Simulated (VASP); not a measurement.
A run of VASP 6.6.1:

File INCAR:

```
SYSTEM = TlB
PREC = Accurate
ENCUT = 600
EDIFF = 1E-6
ISMEAR = -1
SIGMA = 0.05
LREAL = .FALSE.
LASPH = .TRUE.
NELM = 60
ALGO = Normal
ISIF = 3
LWAVE = .FALSE.
LCHARG = .FALSE.
GGA = PE
IBRION = 2
NSW = 60
EDIFFG = -0.02
PSTRESS = 100
```

KPOINTS

```
Automatic mesh
0
G
  8 8 8
  0 0 0
```

Contents of POSCAR:

```
TlB
1.0
    0.0000000000      2.9122838200      2.9122838200
    2.9122838200      0.0000000000      2.9122838200
    2.9122838200      2.9122838200      0.0000000000
Tl B
1 1
Direct
    0.7500000000      0.7500000000      0.7500000000
    0.0000000000      0.0000000000      0.0000000000
```

Potentials or basis: VASP PAW PBE potentials, release 64 (Tl_d, B).

Launch:

```console
$ cat potpaw_PBE.64/Tl_d/POTCAR potpaw_PBE.64/B/POTCAR > POTCAR
$ mpirun -np 1 vasp_std > vasp.out
```

Hardware: 1 thread of Intel(R) Xeon(R) 6975P-C (Granite Rapids) (shared host).

Estimate the wall time of this run.

Wall time 32 s on 1 thread of Intel(R) Xeon(R) 6975P-C (Granite Rapids), with other jobs on the host, peak memory 0.21 GiB. Counts: scf iterations 32, k points 29, ion steps 3.
